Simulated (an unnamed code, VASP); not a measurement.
# SiTe2: VASP beside the unnamed code, part 2 of 2

Wanted: the spread between two codes on one cell, functional and k mesh. The cell is generated by rule, not measured, and may not be a known phase. The cell is taken from a series of runs on this material, whose earlier steps may have relaxed, scaled, displaced or heated it; both programs get it as it stands.

VASP 6.6.1 and the unnamed code.

So far. Step 2 (unnamed code: single point, PBEsol, pair 1): The run ends at a pressure of 0.53 GPa, with forces up to 0.28 eV/Å. Step 3 (VASP: single point, PBEsol, pair 1): The run ends at a pressure of 0.65 GPa, with forces up to 0.29 eV/Å.

### Step 5. VASP: single point, PBEsol, pair 2

Level of this step: PBEsol; plane waves and PAW (Si, Te); invented cell (VASP).

A single point takes one fixed geometry, so differences don't come from the geometry; what else differs is listed under the comparison. This pair takes another cell of the material, with 12 atoms against 6 for the pair before.

Contents of INCAR:

```
SYSTEM = SiTe2
PREC = Accurate
ENCUT = 500
EDIFF = 1E-06
NELM = 120
ISMEAR = 1
SIGMA = 0.15
LREAL = .FALSE.
ALGO = Normal
GGA = PS
NBANDS = 44
LORBIT = 11
LWAVE = .FALSE.
LCHARG = .FALSE.
ISIF = 2
LASPH = .TRUE.
GGA_COMPAT = .FALSE.
KPAR = 2
```

Contents of POSCAR:

```
SiTe2
1.0
    0.0000000000      0.0000000000     -6.8354505900
    6.8354505900      0.0000000000      0.0000000000
    3.4177252950     -6.8354505900     -3.4177252950
Si Te
4 8
Direct
    0.5000000000      0.5000000000      1.0000000000
    1.0000000000      1.0000000000      1.0000000000
    0.2500000000      0.7500000000      0.5000000000
    0.7500000000      0.2500000000      0.5000000000
    0.6250000000      0.6132963092      0.2500000000
    0.1250000000      0.1367036908      0.2500000000
    0.3867036908      0.8750000000      0.7500000000
    0.8632963092      0.3750000000      0.7500000000
    0.3632963092      0.3750000000      0.7500000000
    0.8867036908      0.8750000000      0.7500000000
    0.1250000000      0.6367036908      0.2500000000
    0.6250000000      0.1132963092      0.2500000000
```

Contents of KPOINTS:

```
Automatic mesh
0
Gamma
6 6 6
0 0 0
```

The projector-augmented-wave data sets are Si and Te (PBE family, release 64).

Run with:

```
$ mpirun -np 2 vasp_std
```

Numbers of over 12 decimals in the logs are rounded to 6 here.

What it wrote:

```text
[banner, memory and clock lines left out]
running    2 mpi-ranks, on    1 nodes
[...]
[... a notice as in an earlier step ...]

 LDA part: xc-table for (Slater+PW92), standard interpolation
 POSCAR, INCAR and KPOINTS ok, starting setup
[...]
entering main loop
       N       E                     dE             d eps       ncg     rms          rms(c)
DAV:   1     0.260072769493E+03    0.26007E+03   -0.23193E+04  2640   0.115E+03
DAV:   2    -0.220005491119E+02   -0.28207E+03   -0.26750E+03  3220   0.175E+02
DAV:   3    -0.459723532172E+02   -0.23972E+02   -0.23081E+02  3228   0.499E+01
DAV:   4    -0.467466507172E+02   -0.77430E+00   -0.76649E+00  3500   0.976E+00
[...]
DAV:  10    -0.465804466511E+02    0.45334E-04   -0.86248E-05  3100   0.331E-02    0.338E-02
DAV:  11    -0.465804486958E+02   -0.20447E-05   -0.79977E-06  3092   0.110E-02    0.443E-02
DAV:  12    -0.465804490276E+02   -0.33180E-06   -0.66949E-07  1788   0.304E-03
   1 F= -.46580449E+02 E0= -.46577222E+02  d E =-.967983E-02
```

Parts of OUTCAR (step 5):

```text
  Total        0.2173204     -0.1276872      0.2173204      0.0000000     -0.0000000      0.0000000
  in kB        1.0902084     -0.6405550      1.0902084      0.0000000     -0.0000000      0.0000000
  external PRESSURE =       0.5132873 kB  Pullay stress =       0.0000000 kB

 POSITION                                       TOTAL-FORCE (eV/Angst)
 -----------------------------------------------------------------------------------
      3.41773      0.00000     -3.41773         0.000000     -0.000000     -0.000000
      0.00000      0.00000      0.00000         0.000000     -0.000000     -0.000000
      6.83545     -3.41773     -3.41773         0.000000     -0.000000     -0.000000
      3.41773     -3.41773     -6.83545         0.000000      0.000000     -0.000000
      5.04659     -1.70886     -5.12659        -0.169235      0.000000      0.000000
      1.78886     -1.70886     -1.70886         0.169235     -0.000000     -0.000000
      8.54431     -5.12659     -5.20659         0.000000     -0.000000     -0.169235
      5.12659     -5.12659     -8.46431         0.000000      0.000000      0.169235
      5.12659     -5.12659     -5.04659         0.000000     -0.000000      0.169235
      8.54431     -5.12659     -8.62431         0.000000      0.000000     -0.169235
      5.20659     -1.70886     -1.70886         0.169235     -0.000000     -0.000000
      1.62886     -1.70886     -5.12659        -0.169235      0.000000     -0.000000
 -----------------------------------------------------------------------------------
    total drift:                                0.000000     -0.000000      0.000000

  FREE ENERGIE OF THE ION-ELECTRON SYSTEM (eV)
  ---------------------------------------------------
  free  energy   TOTEN  =       -46.5804490276 eV

  energy  without entropy=      -46.5707691998  energy(sigma->0) =      -46.57722242

[... 3 further parts left out ...]
[key lines of the parts left out:]
E-fermi :   6.9970
```

The run ends at a pressure of 0.05 GPa, with forces up to 0.17 eV/Å.

### Step 6. The unnamed code: single point, PBEsol, pair 2

The same cell, functional, mesh and smearing now go to the unnamed code, which takes its cutoff from its data sets.

The cell is taken from a series of runs on this material, whose earlier steps may have relaxed, scaled, displaced or heated it; both programs get it as it stands.

Contents of input.yaml:

```yaml
crystal:
  lattice:
    - [0.0, 0.0, -6.83545059]
    - [6.83545059, 0.0, 0.0]
    - [3.417725295, -6.83545059, -3.417725295]
  atoms:
    - { symbol: Si, position: [0.5, 0.5, 0.0] }
    - { symbol: Si, position: [0.0, 0.0, 0.0] }
    - { symbol: Si, position: [0.25, 0.75, 0.5] }
    - { symbol: Si, position: [0.75, 0.25, 0.5] }
    - { symbol: Te, position: [0.625, 0.6132963092, 0.25] }
    - { symbol: Te, position: [0.125, 0.1367036908, 0.25] }
    - { symbol: Te, position: [0.3867036908, 0.875, 0.75] }
    - { symbol: Te, position: [0.8632963092, 0.375, 0.75] }
    - { symbol: Te, position: [0.3632963092, 0.375, 0.75] }
    - { symbol: Te, position: [0.8867036908, 0.875, 0.75] }
    - { symbol: Te, position: [0.125, 0.6367036908, 0.25] }
    - { symbol: Te, position: [0.625, 0.1132963092, 0.25] }
kpoints:
  mp_grid: { grid: [6, 6, 6] }
hamiltonian:
  xc: pbesol
scf:
  occupations: { method: methfessel_paxton, width: 0.15 }
output:
  forces: true
  stress: true
  eigenvalues: true
```

Run with:

```
$ dft run input.yaml --threads 4 --pin off --max-ram 7168MiB --backend cpu --events-out ev --progress --plain --runs-dir out
```

What it wrote:

```text
[...]
Crystal: 12 atoms, lattice volume = 319.375 Å³
Basis set: ecut = 420 eV, 6187 PW (Γ), exchange–correlation on 96×96×120 points (8 copies of the dense FFT grid, shifted against one another)
Bands: 87, of which v1, the nominal top of the filled ones, is band 72 counted from 1 (71 counted from 0)
Symmetry: 16 space group operations
[...]
k-points: 30 of 216
[...]
k-point 0: bands = [... 68 lower, 8.3436, 10.2196, 10.2196, 10.4773, 10.4885, 10.9269, 10.9269, 10.9340, ... 11 higher]
  k-point 1: bands = [... 68 lower, 7.9400, 10.0162, 10.0162, 10.2276, 10.3716, 10.6608, 10.9044, 11.1106, ... 11 higher]
  k-point 2: bands = [... 68 lower, 9.2539, 9.5591, 9.5591, 9.6336, 9.7970, 10.1670, 10.4507, 10.8173, ... 11 higher]
  k-point 29: bands = [... 68 lower, 7.8409, 7.8409, 8.9572, 8.9572, 9.7845, 9.7845, 10.2405, 10.2405, ... 11 higher]
[key lines of the parts left out:]
SCF converged after 6 iterations
Free energy (F): -57693.441900 eV
Fermi energy:    9.483208 eV
P = ⅓ Tr σ = -0.0075 GPa (-0.075 kbar)
```

It took 8.7 s on 4 threads of Arm Neoverse V2, shared host.

The run ends at a pressure of -0.01 GPa, with forces up to 0.17 eV/Å.

### Step 7. Side by side

What differs besides the data sets and the points named for the pairs above, as far as they apply: the data sets hold 144 valence electrons in the unnamed code (on its default PAW (the set named soft_2) files) and 64 in VASP. Total energies have different zeros and are not compared.

The two programs side by side:

| quantity | unnamed code | VASP | difference |
| --- | --- | --- | --- |
| pressure (GPa) | -0.01 | 0.05 | -0.06 |

Forces on 7 of the 12 atoms, those with the largest forces and the largest differences (eV/Å; atoms numbered as in POSCAR):

| atom | unnamed code x, y, z | VASP x, y, z |
| --- | --- | --- |
| Te6 | 0.171, 0.000, 0.000 | 0.169, 0.000, 0.000 |
| Te7 | 0.000, 0.000, -0.171 | 0.000, 0.000, -0.169 |
| Te8 | 0.000, 0.000, 0.171 | 0.000, 0.000, 0.169 |
| Te9 | 0.000, 0.000, 0.171 | 0.000, 0.000, 0.169 |
| Te10 | 0.000, 0.000, -0.171 | 0.000, 0.000, -0.169 |
| Te11 | 0.171, 0.000, 0.000 | 0.169, 0.000, 0.000 |
| Te12 | -0.171, 0.000, 0.000 | -0.169, 0.000, 0.000 |

The forces differ by 0.7 meV/Å r.m.s., which is 0.9 % of the r.m.s. force of 0.080 eV/Å (both taken over all components).

### Step 8. VASP: single point, PBEsol, pair 3

A single point takes one fixed geometry, so differences don't come from the geometry; what else differs is listed under the comparison.

INCAR is that of step 5.

Contents of POSCAR:

```
SiTe2
1.0
    0.0000000000      0.0000000000     -6.8354505900
    6.8354505900      0.0000000000      0.0000000000
    3.4177252950     -6.8354505900     -3.4177252950
Si Te
4 8
Direct
    0.5000000000      0.5000000000      1.0000000000
    1.0000000000      1.0000000000      1.0000000000
    0.2500000000      0.7500000000      0.5000000000
    0.7500000000      0.2500000000      0.5000000000
    0.6250000000      0.6045185411      0.2500000000
    0.1250000000      0.1454814589      0.2500000000
    0.3954814589      0.8750000000      0.7500000000
    0.8545185411      0.3750000000      0.7500000000
    0.3545185411      0.3750000000      0.7500000000
    0.8954814589      0.8750000000      0.7500000000
    0.1250000000      0.6454814589      0.2500000000
    0.6250000000      0.1045185411      0.2500000000
```

KPOINTS is that of step 5.

Run with:

```
$ mpirun -np 2 vasp_std
```

What it wrote:

```text
[... set-up lines as in an earlier step ...]
 entering main loop
       N       E                     dE             d eps       ncg     rms          rms(c)
DAV:   1     0.260197797619E+03    0.26020E+03   -0.23195E+04  2640   0.115E+03
DAV:   2    -0.221667806401E+02   -0.28236E+03   -0.26764E+03  3220   0.175E+02
DAV:   3    -0.460619607434E+02   -0.23895E+02   -0.23025E+02  3224   0.499E+01
DAV:   4    -0.468464968329E+02   -0.78454E+00   -0.77579E+00  3480   0.986E+00
[...]
DAV:  10    -0.466829613558E+02    0.50712E-04   -0.96626E-05  3068   0.348E-02    0.337E-02
DAV:  11    -0.466829634014E+02   -0.20455E-05   -0.84315E-06  3132   0.115E-02    0.440E-02
DAV:  12    -0.466829637238E+02   -0.32242E-06   -0.68023E-07  1844   0.312E-03
   1 F= -.46682964E+02 E0= -.46680549E+02  d E =-.724382E-02
```

Parts of OUTCAR (step 8):

```text
  Total        0.4853809     -0.4390854      0.4853809      0.0000000     -0.0000000      0.0000000
  in kB        2.4349601     -2.2027140      2.4349601      0.0000000     -0.0000000      0.0000000
  external PRESSURE =       0.8890687 kB  Pullay stress =       0.0000000 kB

 POSITION                                       TOTAL-FORCE (eV/Angst)
 -----------------------------------------------------------------------------------
      3.41773      0.00000     -3.41773         0.000000     -0.000000     -0.000000
      0.00000      0.00000      0.00000         0.000000     -0.000000      0.000000
      6.83545     -3.41773     -3.41773         0.000000     -0.000000      0.000000
      3.41773     -3.41773     -6.83545         0.000000     -0.000000      0.000000
      4.98659     -1.70886     -5.12659        -0.249137     -0.000000      0.000000
      1.84886     -1.70886     -1.70886         0.249137      0.000000     -0.000000
      8.54431     -5.12659     -5.26659         0.000000      0.000000     -0.249137
      5.12659     -5.12659     -8.40431         0.000000     -0.000000      0.249137
      5.12659     -5.12659     -4.98659         0.000000      0.000000      0.249137
      8.54431     -5.12659     -8.68431         0.000000     -0.000000     -0.249137
      5.26659     -1.70886     -1.70886         0.249137     -0.000000     -0.000000
      1.56886     -1.70886     -5.12659        -0.249137      0.000000     -0.000000
 -----------------------------------------------------------------------------------
    total drift:                                0.000000     -0.000000      0.000000

  FREE ENERGIE OF THE ION-ELECTRON SYSTEM (eV)
  ---------------------------------------------------
  free  energy   TOTEN  =       -46.6829637238 eV

  energy  without entropy=      -46.6757199057  energy(sigma->0) =      -46.68054912

[... 2 parts as in an earlier step ...]

[... 1 further part left out ...]
[key lines of the parts left out:]
E-fermi :   6.9969
```

The run ends at a pressure of 0.09 GPa, with forces up to 0.25 eV/Å.

### Step 9. The unnamed code: single point, PBEsol, pair 3

The same cell, functional, mesh and smearing now go to the unnamed code, which takes its cutoff from its data sets.

The cell is taken from a series of runs on this material, whose earlier steps may have relaxed, scaled, displaced or heated it; both programs get it as it stands.

Contents of input.yaml:

```yaml
crystal:
  lattice:
    - [0.0, 0.0, -6.83545059]
    - [6.83545059, 0.0, 0.0]
    - [3.417725295, -6.83545059, -3.417725295]
  atoms:
    - { symbol: Si, position: [0.5, 0.5, 0.0] }
    - { symbol: Si, position: [0.0, 0.0, 0.0] }
    - { symbol: Si, position: [0.25, 0.75, 0.5] }
    - { symbol: Si, position: [0.75, 0.25, 0.5] }
    - { symbol: Te, position: [0.625, 0.6045185411, 0.25] }
    - { symbol: Te, position: [0.125, 0.1454814589, 0.25] }
    - { symbol: Te, position: [0.3954814589, 0.875, 0.75] }
    - { symbol: Te, position: [0.8545185411, 0.375, 0.75] }
    - { symbol: Te, position: [0.3545185411, 0.375, 0.75] }
    - { symbol: Te, position: [0.8954814589, 0.875, 0.75] }
    - { symbol: Te, position: [0.125, 0.6454814589, 0.25] }
    - { symbol: Te, position: [0.625, 0.1045185411, 0.25] }
kpoints:
  mp_grid: { grid: [6, 6, 6] }
hamiltonian:
  xc: pbesol
scf:
  occupations: { method: methfessel_paxton, width: 0.15 }
output:
  forces: true
  stress: true
  eigenvalues: true
```

Run with:

```
$ dft run input.yaml --threads 4 --pin off --max-ram 7168MiB --backend cpu --events-out ev --progress --plain --runs-dir out
```

What it wrote:

```text
[...]
Crystal: 12 atoms, lattice volume = 319.375 Å³
Basis set: ecut = 420 eV, 6187 PW (Γ), exchange–correlation on 96×96×120 points (8 copies of the dense FFT grid, shifted against one another)
Bands: 87, of which v1, the nominal top of the filled ones, is band 72 counted from 1 (71 counted from 0)
Symmetry: 16 space group operations
[...]
k-points: 30 of 216
[...]
k-point 0: bands = [... 68 lower, 8.3353, 10.1969, 10.1969, 10.3849, 10.3857, 10.9141, 10.9141, 10.9242, ... 11 higher]
  k-point 1: bands = [... 68 lower, 8.0231, 10.0047, 10.0047, 10.0692, 10.2665, 10.7750, 10.9385, 11.0953, ... 11 higher]
  k-point 2: bands = [... 68 lower, 9.2425, 9.5890, 9.6005, 9.6005, 9.6763, 10.0084, 10.6148, 10.9432, ... 11 higher]
  k-point 29: bands = [... 68 lower, 7.8408, 7.8408, 8.9564, 8.9564, 9.7866, 9.7866, 10.2450, 10.2450, ... 11 higher]
[key lines of the parts left out:]
SCF converged after 6 iterations
Free energy (F): -57693.545359 eV
Fermi energy:    9.482969 eV
P = ⅓ Tr σ = 0.0277 GPa (0.277 kbar)
```

The job ended after 9.2 s (4 threads of Arm Neoverse V2, shared host).

The run ends at a pressure of 0.03 GPa, with forces up to 0.25 eV/Å.

### Step 10. Side by side

What differs besides the data sets and the points named for the pairs above, as far as they apply: the data sets hold 144 valence electrons in the unnamed code (on its default PAW (the set named soft_2) files) and 64 in VASP. Total energies have different zeros and are not compared.

Compared:

| quantity | unnamed code | VASP | difference |
| --- | --- | --- | --- |
| pressure (GPa) | 0.03 | 0.09 | -0.06 |

Forces on 7 of the 12 atoms, those with the largest forces and the largest differences (eV/Å; atoms numbered as in POSCAR):

| atom | unnamed code x, y, z | VASP x, y, z |
| --- | --- | --- |
| Te5 | -0.252, 0.000, 0.000 | -0.249, 0.000, 0.000 |
| Te6 | 0.252, 0.000, 0.000 | 0.249, 0.000, 0.000 |
| Te7 | 0.000, 0.000, -0.252 | 0.000, 0.000, -0.249 |
| Te8 | 0.000, 0.000, 0.252 | 0.000, 0.000, 0.249 |
| Te9 | 0.000, 0.000, 0.252 | 0.000, 0.000, 0.249 |
| Te10 | 0.000, 0.000, -0.252 | 0.000, 0.000, -0.249 |
| Te11 | 0.252, 0.000, 0.000 | 0.249, 0.000, 0.000 |

The forces differ by 1.2 meV/Å r.m.s., which is 1.1 % of the r.m.s. force of 0.117 eV/Å (both taken over all components).

### Step 11. Summary of results

| Property | Result |
| --- | --- |
| r.m.s. force difference (single point, PBEsol, pair 1) | 5.8 meV/Å |
| r.m.s. force difference (single point, PBEsol, pair 2) | 0.7 meV/Å |
| r.m.s. force difference (single point, PBEsol, pair 3) | 1.2 meV/Å |

The r.m.s. force difference is 5.8 meV/Å (single point, PBEsol, pair 1), within the 12 meV/Å picked in this series as the mark of a large difference. The data sets hold unlike numbers of valence electrons (72 in the unnamed code and 32 in VASP and 144 in the unnamed code and 64 in VASP), so part of the differences may come from the potentials. 3 further pairs of this series are not shown here. Such differences can come from data sets, numerical settings and the points named under the comparisons, not from the functional's error against experiment.

[Lines on the potential files, build, host, timing and source positions are cut from VASP's logs without a mark.]

[Logs are printed without paths, hosts, clocks, repeated set-up lines and the standing remarks that a program may print on its own settings, such as how far it seeks lower states.]

[Hosts, paths, dates, database ids (printed as entryN), source tags and the programs' standing remarks are cut or masked in the printed files.]

[VASP runs that did not converge can be left out without a line of their own.]
